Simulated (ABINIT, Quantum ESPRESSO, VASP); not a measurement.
**NaAsF6 (Fm-3m, 8 atoms in the cell) computed with different codes at matched settings**

Self-consistent single point, at a second geometry (lattice scaled by 0.98). First geometry:

```
NaAsF6
1.0
    0.00000     3.96592     3.96592
    3.96592     0.00000     3.96592
    3.96592     3.96592     0.00000
Na As F
1 1 6
Direct
  0.50000   0.50000   0.50000
  0.00000   0.00000   0.00000
  0.78163   0.78163   0.21837
  0.21837   0.21837   0.78163
  0.21837   0.78163   0.78163
  0.78163   0.21837   0.21837
  0.78163   0.21837   0.78163
  0.21837   0.78163   0.21837
```

Shared settings, as Quantum ESPRESSO writes them: occupations = fixed; K_POINTS = automatic 4 4 4 0 0 0. Potentials and cutoffs stand in the table. The potentials differ in valence: ABINIT's run treats 66 electrons per cell, with the As 3d shell among them, while Quantum ESPRESSO's (56) and VASP's (54) keep that shell frozen in the core. The spread below is thus one of potentials and cutoffs too, not of codes alone.

```json
[
 {"code": "ABINIT", "model": "PBEsol, norm-conserving pseudopotentials (PseudoDojo nc-sr-04 PBEsol standard)", "ΔF from the first geometry (meV/atom)": "32.9", "pressure (GPa)": "9.09", "largest force (eV/Å)": "1.350", "gap on the mesh (eV)": "6.334", "cutoff": "88 Ry"},
 {"code": "VASP", "model": "PBEsol, VASP's PBE PAW potentials (set 64)", "ΔF from the first geometry (meV/atom)": "46.8", "pressure (GPa)": "1.47", "largest force (eV/Å)": "1.760", "gap on the mesh (eV)": "6.354", "cutoff": "400 eV"},
 {"code": "Quantum ESPRESSO", "model": "PBEsol, GBRV 1.5 ultrasoft (PBESOL) pseudopotentials", "ΔF from the first geometry (meV/atom)": "56.0", "pressure (GPa)": "13.29", "largest force (eV/Å)": "2.291", "gap on the mesh (eV)": "6.297", "cutoff": "40 Ry"}
]
```

For VASP (by about 10 GPa) the energy change implies a higher mean pressure, against the two pressures, than for the other programs: a sign of finite-basis (Pulay) stress.

Gaps are read on the mesh.

The spread over the programs that give each value: ΔF from the first geometry within 23.1 meV/atom; pressure within 11.82 GPa; largest force within 0.941 eV/Å; gap on the mesh within 0.057 eV.

VASP's run is marked for a possible Pulay error in its stress at this cutoff; no cutoff test was made.

VASP ran the fixed occupations as a Gaussian smearing of 0.01 eV.

The starting cell comes from a database of computed structures (which also holds hypothetical and non-ambient phases and stackings), without a prior relaxation at this level. Its lattice was rescaled by a random factor within 2.5 % of one. For this run, on top of that: lattice scaled by 0.98.

Left out of this page: unnamed code, GPAW, CP2K and SIESTA (not drawn, or without a comparable value); FLEUR (with a known weakness of the program).
